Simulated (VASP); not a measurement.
# RbMgF3 (001), MgF2 faces, 2 units: relaxation and electronic structure, part 3 of 3

How does RbMgF3 (001), MgF2 faces, 2 units behave as a surface?

VASP 6.6.1; PBE; plane waves and PAW (Mg, F, Rb_pv).

So far. Step 2 (Surface relaxation): The run ended after 20 ionic steps, 0.199 eV below its first step, once the forces on the free atoms met EDIFFG = -0.03. Step 3 (Potential and states of the slab): The vacuum level lies 7.49 eV above the highest filled level at the upper face; both faces agree, as the slab has next to no dipole.

## Step 4: The slab in a field, field -0.1

A field across the slab, with the atoms held, gives the electronic response: the dipole changes linearly with the field, and the energy has a linear term from the slab's own dipole and a quadratic one from its polarisability.

File INCAR:

```
SYSTEM = Rb2Mg3F8
PREC = Normal
ENCUT = 400
EDIFF = 1E-06
NELM = 120
ISMEAR = 0
SIGMA = 0.05
LREAL = Auto
ALGO = Fast
GGA = PE
NBANDS = 51
LORBIT = 11
LWAVE = .FALSE.
LCHARG = .FALSE.
KPAR = 4
LASPH = .TRUE.
IDIPOL = 3
LDIPOL = .TRUE.
DIPOL = 0.5 0.5 0.5
EFIELD = -0.1
LVHAR = .TRUE.
```

File POSCAR:

```
Rb2Mg3F8
1.0
    4.0600000000      0.0000000000      0.0000000000
    0.0000000000      4.0600000000      0.0000000000
    0.0000000000      0.0000000000     26.1200000000
Mg F Rb
3 8 2
Direct
    0.5000000000      0.5000000000      0.3427794399
    0.5000000000      0.5000000000      0.5000000000
    0.5000000000      0.5000000000      0.6572205601
    0.0000000000      0.5000000000      0.3370480313
    0.5000000000      0.0000000000      0.3370480313
    0.5000000000      0.5000000000      0.4201960781
    0.0000000000      0.5000000000      0.5000000000
    0.5000000000      0.0000000000      0.5000000000
    0.5000000000      0.5000000000      0.5798039219
    0.0000000000      0.5000000000      0.6629519687
    0.5000000000      0.0000000000      0.6629519687
    0.0000000000      0.0000000000      0.4177594627
    0.0000000000      0.0000000000      0.5822405373
```

File KPOINTS:

```
Automatic mesh
0
Gamma
6 6 1
0 0 0
```

The projector-augmented-wave data sets are Mg, F and Rb_pv (PBE family, release 64).

Started as:

```
mpirun -np 4 vasp_std
```

Log:

```text
[... set-up lines as in an earlier step ...]
 entering main loop
       N       E                     dE             d eps       ncg     rms          rms(c)
DAV:   1     0.695865902815E+03    0.69587E+03   -0.29816E+04  1084   0.101E+03
DAV:   2     0.203583667783E+02   -0.67551E+03   -0.65485E+03  1334   0.307E+02
DAV:   3    -0.681618729370E+02   -0.88520E+02   -0.88163E+02  1210   0.117E+02
DAV:   4    -0.696351181609E+02   -0.14732E+01   -0.14718E+01  1272   0.177E+01
DAV:   5    -0.696517491397E+02   -0.16631E-01   -0.16626E-01  1296   0.178E+00    0.148E+01
RMM:   6    -0.631198332960E+02    0.65319E+01   -0.23332E+01  1242   0.187E+01    0.638E+00
RMM:   7    -0.630531434702E+02    0.66690E-01   -0.19322E+00  1272   0.436E+00    0.488E+00
RMM:   8    -0.629174105274E+02    0.13573E+00   -0.52371E-01  1259   0.406E+00    0.111E+00
RMM:   9    -0.628934355534E+02    0.23975E-01   -0.11734E-01  1275   0.120E+00    0.311E-01
RMM:  10    -0.628848208030E+02    0.86148E-02   -0.38926E-02  1267   0.684E-01    0.278E-01
RMM:  11    -0.628786780309E+02    0.61428E-02   -0.11092E-02  1272   0.344E-01    0.943E-02
RMM:  12    -0.628800358590E+02   -0.13578E-02   -0.61791E-03  1280   0.261E-01    0.782E-02
RMM:  13    -0.628807147170E+02   -0.67886E-03   -0.30855E-03  1280   0.161E-01    0.247E-02
RMM:  14    -0.628816151715E+02   -0.90045E-03   -0.50916E-04  1277   0.738E-02    0.214E-02
RMM:  15    -0.628822920540E+02   -0.67688E-03   -0.33635E-04  1277   0.627E-02    0.277E-02
RMM:  16    -0.628826909208E+02   -0.39887E-03   -0.26795E-04  1281   0.607E-02    0.212E-02
RMM:  17    -0.628827615560E+02   -0.70635E-04   -0.37135E-05  1271   0.221E-02    0.680E-03
RMM:  18    -0.628827989356E+02   -0.37380E-04   -0.26404E-05  1220   0.198E-02    0.641E-03
RMM:  19    -0.628828304985E+02   -0.31563E-04   -0.64285E-06  1142   0.962E-03    0.927E-04
RMM:  20    -0.628828527161E+02   -0.22218E-04   -0.16805E-06   940   0.406E-03    0.131E-03
RMM:  21    -0.628828775189E+02   -0.24803E-04   -0.11408E-06   922   0.309E-03    0.608E-04
RMM:  22    -0.628828823525E+02   -0.48337E-05   -0.21974E-07   835   0.166E-03    0.233E-04
RMM:  23    -0.628828839038E+02   -0.15513E-05   -0.56934E-08   640   0.995E-04    0.176E-04
RMM:  24    -0.628828840361E+02   -0.13225E-06   -0.61970E-09   530   0.759E-04
   1 F= -.62882884E+02 E0= -.62882884E+02  d E =-.143656E-20
```

Run time: 22 s. Hardware: 4 MPI ranks of Intel Xeon 6975P-C (Granite Rapids), shared host; peak memory 1.1 GiB.

From OUTCAR (step 4):

```text
The static configuration has the point symmetry D_4h.

 Found     10 irreducible k-points:

   NELECT =      76.0000    total number of electrons

 dipolmoment           0.000000      0.000000     -0.054279 electrons x Angstroem

 E-fermi :  -4.9036

 k-point     1 :       0.0000    0.0000    0.0000
  band No.  band energies     occupation
    ...
     34      -6.0728      2.00000
     35      -6.0728      2.00000
     36      -5.9707      2.00000
     37      -5.6930      2.00000
     38      -5.6930      2.00000
     39       0.3056      0.00000
     40       0.8448      0.00000
     41       1.5208      0.00000
     42       2.0002      0.00000
     43       2.5967      0.00000
    ...

 k-point     2 :       0.1667    0.0000    0.0000
  band No.  band energies     occupation
    ...
     34      -6.1704      2.00000
     35      -6.1485      2.00000
     36      -5.9813      2.00000
     37      -5.8011      2.00000
     38      -5.7696      2.00000
     39       0.6336      0.00000
     40       1.1924      0.00000
     41       1.8080      0.00000
     42       2.3153      0.00000
     43       2.8853      0.00000
    ...

  Total      -10.6950173    -10.6950173     -9.0279453      0.0000000      0.0000000      0.0000000
  in kB      -39.7985120    -39.7985120    -33.5949702      0.0000000      0.0000000      0.0000000
  external PRESSURE =     -37.7306647 kB  Pullay stress =       0.0000000 kB

 POSITION                                       TOTAL-FORCE (eV/Angst)
 -----------------------------------------------------------------------------------
      2.03000      2.03000      8.95340         0.000000     -0.000000      0.093583
      2.03000      2.03000     13.06000         0.000000     -0.000000      0.095578
      2.03000      2.03000     17.16660         0.000000     -0.000000      0.092837
      0.00000      2.03000      8.80369         0.000000     -0.000000     -0.045859
      2.03000      0.00000      8.80369         0.000000     -0.000000     -0.045859
      2.03000      2.03000     10.97552         0.000000     -0.000000     -0.053023
      0.00000      2.03000     13.06000         0.000000     -0.000000     -0.047358
      2.03000      0.00000     13.06000         0.000000     -0.000000     -0.047358
      2.03000      2.03000     15.14448        -0.000000     -0.000000     -0.060232
      0.00000      2.03000     17.31631         0.000000      0.000000     -0.048252
      2.03000      0.00000     17.31631         0.000000     -0.000000     -0.048252
      0.00000      0.00000     10.91188         0.000000     -0.000000      0.035428
      0.00000      0.00000     15.20812         0.000000     -0.000000      0.078767
 -----------------------------------------------------------------------------------
    total drift:                               -0.000000     -0.000000      0.000413

  FREE ENERGIE OF THE ION-ELECTRON SYSTEM (eV)
  ---------------------------------------------------
  free  energy   TOTEN  =       -62.8828840361 eV

  energy  without entropy=      -62.8828840361  energy(sigma->0) =      -62.88288404

 vacuum level on the upper side and lower side of the slab         3.047         1.112

 total charge
# of ion       s       p       d       tot
------------------------------------------
    1        0.111   0.127   0.058   0.295
    2        0.113   0.136   0.064   0.314
    3        0.111   0.126   0.058   0.295
    4        1.764   4.403   0.000   6.167
    5        1.764   4.403   0.000   6.167
    6        1.766   4.416   0.000   6.181
    7        1.765   4.417   0.000   6.182
    8        1.765   4.417   0.000   6.182
    9        1.766   4.416   0.000   6.181
   10        1.764   4.403   0.000   6.167
   11        1.764   4.403   0.000   6.167
   12        0.061   6.067   0.094   6.222
   13        0.061   6.067   0.095   6.223
--------------------------------------------------
tot         14.575  47.800   0.369  62.744

[... 8 parts as in an earlier step ...]

[... 5 further parts left out ...]
```

Numbers from this step:

- electronic cycles: 24
- free energy (TOTEN): -62.8829 eV
- Fermi energy: -4.904 eV
- dipole moment: 0, 0, -0.05428 e·Å
- gap on the k-mesh: 5.529 eV
- least direct gap on the k-mesh: 5.999 eV

Zero at the Fermi level. The planar average of the electrostatic potential by height:

| height (Å) | planar average of the electrostatic potential (eV) |
| --- | --- |
| 0.0 | 6.98 |
| 0.5 | 6.02 |
| 1.0 | 6.07 |
| 1.5 | 6.12 |
| 2.0 | 6.17 |
| 2.5 | 6.22 |
| 3.0 | 6.27 |
| 3.5 | 6.32 |
| 4.0 | 6.37 |
| 4.5 | 6.42 |
| 5.0 | 6.47 |
| 5.5 | 6.52 |
| 6.0 | 6.57 |
| 6.5 | 6.61 |
| 7.0 | 6.62 |
| 7.5 | 6.46 |
| 8.0 | 5.31 |
| 8.5 | -1.68 |
| 9.0 | -4.23 |
| 9.5 | 2.23 |
| 10.0 | 4.26 |
| 10.5 | 3.92 |
| 11.0 | 1.85 |
| 11.5 | 4.33 |
| 12.0 | 4.46 |
| 12.5 | 1.58 |
| 13.0 | -5.15 |
| 13.5 | -0.354 |
| 14.0 | 4.23 |
| 14.5 | 4.94 |
| 15.0 | 2.25 |
| 15.5 | 3.32 |
| 16.0 | 4.75 |
| 16.5 | 3.15 |
| 17.0 | -2.45 |
| 17.5 | -3.08 |
| 18.0 | 5.01 |
| 18.5 | 6.85 |
| 19.0 | 7.21 |
| 19.5 | 7.31 |
| 20.0 | 7.37 |
| 20.5 | 7.43 |
| 21.0 | 7.48 |
| 21.5 | 7.53 |
| 22.0 | 7.58 |
| 22.5 | 7.63 |
| 23.0 | 7.68 |
| 23.5 | 7.73 |
| 24.0 | 7.78 |
| 24.5 | 7.83 |
| 25.0 | 7.88 |
| 25.5 | 7.93 |
| 26.0 | 7.42 |

Force by atom:

| atom | x (eV/Å) | y (eV/Å) | z (eV/Å) | size |
| --- | --- | --- | --- | --- |
| Mg1 | 0.0000 | 0.0000 | 0.0936 | 0.0936 |
| Mg2 | 0.0000 | 0.0000 | 0.0956 | 0.0956 |
| Mg3 | 0.0000 | 0.0000 | 0.0928 | 0.0928 |
| F4 | 0.0000 | 0.0000 | -0.0459 | 0.0459 |
| F5 | 0.0000 | 0.0000 | -0.0459 | 0.0459 |
| F6 | 0.0000 | 0.0000 | -0.0530 | 0.0530 |
| F7 | 0.0000 | 0.0000 | -0.0474 | 0.0474 |
| F8 | 0.0000 | 0.0000 | -0.0474 | 0.0474 |
| F9 | 0.0000 | 0.0000 | -0.0602 | 0.0602 |
| F10 | 0.0000 | 0.0000 | -0.0483 | 0.0483 |
| F11 | 0.0000 | 0.0000 | -0.0483 | 0.0483 |
| Rb12 | 0.0000 | 0.0000 | 0.0354 | 0.0354 |
| Rb13 | 0.0000 | 0.0000 | 0.0788 | 0.0788 |

VASP counts the dipole in electrons times Å, so a positive number points the physical dipole along −c. A positive EFIELD is likewise a physical field along −c.

Energy at zero smearing: -62.88288 eV.

## Step 5: The slab in a field, field 0.1

INCAR, as its differences from that of step 4:

```diff
@@ -19,3 +19,3 @@
 DIPOL = 0.5 0.5 0.5
-EFIELD = -0.1
+EFIELD = 0.1
 LVHAR = .TRUE.
```

POSCAR is that of step 4.

KPOINTS is that of step 4.

Started as:

```
mpirun -np 4 vasp_std
```

Log:

```text
[... set-up lines as in an earlier step ...]
 entering main loop
       N       E                     dE             d eps       ncg     rms          rms(c)
DAV:   1     0.683092321026E+03    0.68309E+03   -0.29961E+04  1092   0.101E+03
DAV:   2     0.165451366274E+02   -0.66655E+03   -0.64511E+03  1352   0.305E+02
DAV:   3    -0.682377993747E+02   -0.84783E+02   -0.84425E+02  1205   0.114E+02
DAV:   4    -0.696362273414E+02   -0.13984E+01   -0.13969E+01  1280   0.172E+01
DAV:   5    -0.696517464591E+02   -0.15519E-01   -0.15516E-01  1264   0.173E+00    0.148E+01
RMM:   6    -0.631203008117E+02    0.65314E+01   -0.23342E+01  1239   0.187E+01    0.639E+00
RMM:   7    -0.630530875335E+02    0.67213E-01   -0.19249E+00  1273   0.436E+00    0.488E+00
RMM:   8    -0.629169860359E+02    0.13610E+00   -0.52328E-01  1256   0.406E+00    0.110E+00
RMM:   9    -0.628933766944E+02    0.23609E-01   -0.11765E-01  1275   0.120E+00    0.309E-01
RMM:  10    -0.628845627356E+02    0.88140E-02   -0.38490E-02  1263   0.678E-01    0.275E-01
RMM:  11    -0.628786637558E+02    0.58990E-02   -0.10926E-02  1273   0.338E-01    0.955E-02
RMM:  12    -0.628801117366E+02   -0.14480E-02   -0.64059E-03  1280   0.268E-01    0.837E-02
RMM:  13    -0.628807167167E+02   -0.60498E-03   -0.31065E-03  1280   0.165E-01    0.249E-02
RMM:  14    -0.628816259650E+02   -0.90925E-03   -0.50601E-04  1277   0.742E-02    0.212E-02
RMM:  15    -0.628822937051E+02   -0.66774E-03   -0.33995E-04  1277   0.634E-02    0.288E-02
RMM:  16    -0.628826907456E+02   -0.39704E-03   -0.27922E-04  1280   0.624E-02    0.216E-02
RMM:  17    -0.628827638529E+02   -0.73107E-04   -0.38418E-05  1272   0.226E-02    0.683E-03
RMM:  18    -0.628827990626E+02   -0.35210E-04   -0.26265E-05  1220   0.198E-02    0.636E-03
RMM:  19    -0.628828319016E+02   -0.32839E-04   -0.59345E-06  1130   0.917E-03    0.908E-04
RMM:  20    -0.628828528337E+02   -0.20932E-04   -0.18174E-06   941   0.440E-03    0.151E-03
RMM:  21    -0.628828777411E+02   -0.24907E-04   -0.12241E-06   926   0.332E-03    0.530E-04
RMM:  22    -0.628828823915E+02   -0.46504E-05   -0.21458E-07   831   0.163E-03    0.242E-04
RMM:  23    -0.628828839033E+02   -0.15118E-05   -0.52786E-08   633   0.976E-04    0.164E-04
RMM:  24    -0.628828840386E+02   -0.13531E-06   -0.56658E-09   531   0.772E-04
   1 F= -.62882884E+02 E0= -.62882884E+02  d E =-.144850E-20
```

Wall time 24 s (4 MPI ranks); peak memory 1.1 GiB.

OUTCAR, selected parts (step 5):

```text
   NELECT =      76.0000    total number of electrons

 dipolmoment           0.000000      0.000000      0.054278 electrons x Angstroem

 E-fermi :  -4.9037

 k-point     2 :       0.1667    0.0000    0.0000
  band No.  band energies     occupation
    ...
     34      -6.1704      2.00000
     35      -6.1485      2.00000
     36      -5.9813      2.00000
     37      -5.8011      2.00000
     38      -5.7696      2.00000
     39       0.6336      0.00000
     40       1.1924      0.00000
     41       1.8080      0.00000
     42       2.3153      0.00000
     43       2.8852      0.00000
    ...

  Total      -10.6950487    -10.6950487     -9.0279730      0.0000000      0.0000000      0.0000000
  in kB      -39.7986286    -39.7986286    -33.5950734      0.0000000      0.0000000      0.0000000
  external PRESSURE =     -37.7307769 kB  Pullay stress =       0.0000000 kB

 POSITION                                       TOTAL-FORCE (eV/Angst)
 -----------------------------------------------------------------------------------
      2.03000      2.03000      8.95340        -0.000000     -0.000000     -0.092836
      2.03000      2.03000     13.06000        -0.000000      0.000000     -0.095577
      2.03000      2.03000     17.16660        -0.000000     -0.000000     -0.093583
      0.00000      2.03000      8.80369        -0.000000      0.000000      0.048253
      2.03000      0.00000      8.80369        -0.000000     -0.000000      0.048253
      2.03000      2.03000     10.97552        -0.000000      0.000000      0.060235
      0.00000      2.03000     13.06000        -0.000000     -0.000000      0.047356
      2.03000      0.00000     13.06000        -0.000000      0.000000      0.047356
      2.03000      2.03000     15.14448         0.000000     -0.000000      0.053019
      0.00000      2.03000     17.31631        -0.000000     -0.000000      0.045855
      2.03000      0.00000     17.31631        -0.000000     -0.000000      0.045855
      0.00000      0.00000     10.91188         0.000000     -0.000000     -0.078762
      0.00000      0.00000     15.20812        -0.000000     -0.000000     -0.035425
 -----------------------------------------------------------------------------------
    total drift:                               -0.000000     -0.000000     -0.000426

  FREE ENERGIE OF THE ION-ELECTRON SYSTEM (eV)
  ---------------------------------------------------
  free  energy   TOTEN  =       -62.8828840386 eV

  energy  without entropy=      -62.8828840386  energy(sigma->0) =      -62.88288404

 vacuum level on the upper side and lower side of the slab         1.112         3.047

[... 9 parts as in an earlier step ...]

[... 8 further parts left out ...]
```

Numbers from this step:

- dipole moment: 0, 0, 0.05428 e·Å

The planar average of the electrostatic potential oscillates, so the rows of the table below give means over windows of 1 Å about each position, cut where the curve ends. Its maxima inside the range that stand out by 2 % of the span (Å: eV): 0.4: 7.95, 10.3: 4.89, 11.7: 4.98, 14.4: 4.85, 15.8: 4.65, 19.3: 6.63. Its minima: 8.9: -4.52, 11.0: 2.04, 13.1: -5.30, 15.1: 1.85, 17.2: -4.90, 25.7: 6.02.

Zero at the Fermi level. The planar average of the electrostatic potential by height; means over each step:

| height (Å) | planar average of the electrostatic potential (eV) |
| --- | --- |
| 0 | 7.66 |
| 1 | 7.89 |
| 2 | 7.79 |
| 3 | 7.69 |
| 4 | 7.59 |
| 5 | 7.49 |
| 6 | 7.39 |
| 7 | 7.22 |
| 8 | 4.75 |
| 9 | -2.07 |
| 10 | 4.18 |
| 11 | 2.89 |
| 12 | 4.16 |
| 13 | -3.00 |
| 14 | 3.59 |
| 15 | 2.82 |
| 16 | 4.02 |
| 17 | -1.81 |
| 18 | 3.21 |
| 19 | 6.57 |
| 20 | 6.58 |
| 21 | 6.49 |
| 22 | 6.39 |
| 23 | 6.29 |
| 24 | 6.19 |
| 25 | 6.09 |
| 26 | 6.14 |

Force by atom:

| atom | x (eV/Å) | y (eV/Å) | z (eV/Å) | size |
| --- | --- | --- | --- | --- |
| Mg1 | 0.0000 | 0.0000 | -0.0928 | 0.0928 |
| Mg2 | 0.0000 | 0.0000 | -0.0956 | 0.0956 |
| Mg3 | 0.0000 | 0.0000 | -0.0936 | 0.0936 |
| F4 | 0.0000 | 0.0000 | 0.0483 | 0.0483 |
| F5 | 0.0000 | 0.0000 | 0.0483 | 0.0483 |
| F6 | 0.0000 | 0.0000 | 0.0602 | 0.0602 |
| F7 | 0.0000 | 0.0000 | 0.0474 | 0.0474 |
| F8 | 0.0000 | 0.0000 | 0.0474 | 0.0474 |
| F9 | 0.0000 | 0.0000 | 0.0530 | 0.0530 |
| F10 | 0.0000 | 0.0000 | 0.0459 | 0.0459 |
| F11 | 0.0000 | 0.0000 | 0.0459 | 0.0459 |
| Rb12 | 0.0000 | 0.0000 | -0.0788 | 0.0788 |
| Rb13 | 0.0000 | 0.0000 | -0.0354 | 0.0354 |

Energy at zero smearing: -62.88288 eV.

## Step 6: Putting the energies together

This step: slab, PBE; plane waves and PAW (VASP 6.6.1).

This step runs nothing: it gathers the runs above.

This step gave:

| Item | Value |
| --- | --- |
| polarisability per area of the slab or monolayer | 0.4742 Å |
| ionisation potential at the upper face | 7.494 eV |

VASP counts both for electrons: a positive EFIELD is a field along -c, and a positive dipole, in electrons times A, points along -c. Field, by row:

| EFIELD (eV/Å) | dipole along z (e Å) | energy change (eV) |
| --- | --- | --- |
| -0.1 | -0.05428 | -0.002713 |
| 0 | 0 | 0 |
| 0.1 | 0.05428 | -0.002713 |

The polarisability is the slope of the dipole against the field, as a volume for each unit of area.

## Step 7: Slab, other settings

This step: PBE; plane waves and PAW (Mg, F, Rb_pv) (VASP 6.6.1).

The run is repeated with some settings moved, to see what they change.

INCAR, as its differences from that of step 5:

```diff
@@ -5,4 +5,4 @@
 NELM = 120
-ISMEAR = 0
-SIGMA = 0.05
+ISMEAR = -1
+SIGMA = 0.1
 LREAL = Auto
@@ -19,3 +19,4 @@
 DIPOL = 0.5 0.5 0.5
-EFIELD = 0.1
 LVHAR = .TRUE.
+LVACPOTAV = .TRUE.
+NELECT = 76.1
```

POSCAR is that of step 5.

File KPOINTS:

```
Automatic mesh
0
Monkhorst-Pack
6 6 1
0 0 0
```

Started as:

```
mpirun -np 4 vasp_std
```

Log:

```text
[banner, memory and clock lines left out]
running    4 mpi-ranks, on    1 nodes
[...]
|                                                                             |
|     EEEEEEE  RRRRRR   RRRRRR   OOOOOOO  RRRRRR      ###     ###     ###     |
|     E        R     R  R     R  O     O  R     R     ###     ###     ###     |
|     E        R     R  R     R  O     O  R     R     ###     ###     ###     |
|     EEEEE    RRRRRR   RRRRRR   O     O  RRRRRR       #       #       #      |
|     E        R   R    R   R    O     O  R   R                               |
|     E        R    R   R    R   O     O  R    R      ###     ###     ###     |
|     EEEEEEE  R     R  R     R  OOOOOOO  R     R     ###     ###     ###     |
|                                                                             |
|     LDIPOL = .TRUE. must be selected only for cubic supercells, since       |
|     the quadrupole corrections are currently only implemented for this      |
|     specific geometry.                                                      |
|     Please change your box, or set LDIPOL=.FALSE.                           |
|                                                                             |
|       ---->  I REFUSE TO CONTINUE WITH THIS SICK JOB ... BYE!!! <----       |
|                                                                             |

1
1
1
1
```

Elapsed: 3.6 s, on 4 MPI ranks.

Other runs of this cell carry LDIPOL without an error; here NELECT leaves a net charge, and the program allows the two together in cubic cells alone.

The input was rejected at the start.

VASP's message: “LDIPOL = .TRUE. must be selected only for cubic supercells, since the quadrupole corrections are currently only implemented for this”. No number of this run is used.

Settings moved from the usual: shifted = True, ISMEAR = -1, SIGMA = 0.1 and NELECT = 76.1.

NELECT differs from the neutral count, so the cell is charged against a uniform background: another system, not a numerical setting.

## Step 8: What came out

```json
{"ionisation potential of the slab": "7.49 eV", "polarisability per area of the slab or monolayer": "0.474 Å"}
```

**Reading.** The ionisation potential is 7.49 eV at both faces. The slab's composition differs from the bulk's (RbMgF3). The atom that ends on top (F) moved outwards by 0.20 Å, counted from the mean of all atoms. Semilocal band edges put the ionisation potential too low and the gap too small. The cell in the plane was kept as given and was not relaxed here. The slab has a gap, so the level below the vacuum is counted from the highest filled level.

[Lines on the potential files, build, host, timing and source positions are cut from VASP's logs without a mark.]

[Logs are printed without paths, hosts, clocks, repeated set-up lines and the standing remarks that a program may print on its own settings, such as how far it seeks lower states.]

[Hosts, paths, dates, database ids (printed as entryN), source tags and the programs' standing remarks are cut or masked in the printed files.]

[In band tables of VASP the shares of atoms and orbitals are scaled to a sum of 1 inside the atoms' spheres.]

[Runs that stopped without an error message from VASP are left out.]
